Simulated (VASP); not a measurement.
A cell of AlSb (zinc blende) near equilibrium:

```
CELL_PARAMETERS angstrom
      0.00000     3.09142     3.09142
      3.09142     0.00000     3.09142
      3.09142     3.09142     0.00000
ATOMIC_POSITIONS crystal
  Al 0.00000 0.00000 0.00000
  Sb 0.25000 0.25000 0.25000
```

Calculation: r2SCAN meta-GGA, VASP's PBE PAW potentials (set 64) (plane waves; VASP 6.6.1).

Unless said otherwise, spin-orbit coupling is left out, though it shifts the bands of the heavy elements here.

```json
[
 {"run": "as it is", "ΔE (meV/atom)": "0.0", "σxx": "0.02", "σyy": "0.02", "σzz": "0.02", "largest shear component, with its sign (GPa)": "0.00", "largest force (eV/Å)": "0.000", "gap (eV)": "1.51"},
 {"run": "after one change", "ΔE (meV/atom)": "11.4", "σxx": "0.17", "σyy": "0.17", "σzz": "0.02", "largest shear component, with its sign (GPa)": "1.50", "largest force (eV/Å)": "0.605", "gap (eV)": "1.24"}
]
```
Stress is in GPa, positive when the cell is compressed; gaps are those on the k-mesh, and 0.00 means metallic.

Which change was made?
A) shear strain γ_xz = -1.0 %
B) biaxial strain of +4.0 % in the xz plane
C) uniaxial strain of +4.0 % along z
D) atom 1 (Al) moved by 0.075 Å along z

D, atom 1 (Al) moved by 0.075 Å along z

The compound is AlSb in the zinc blende structure.
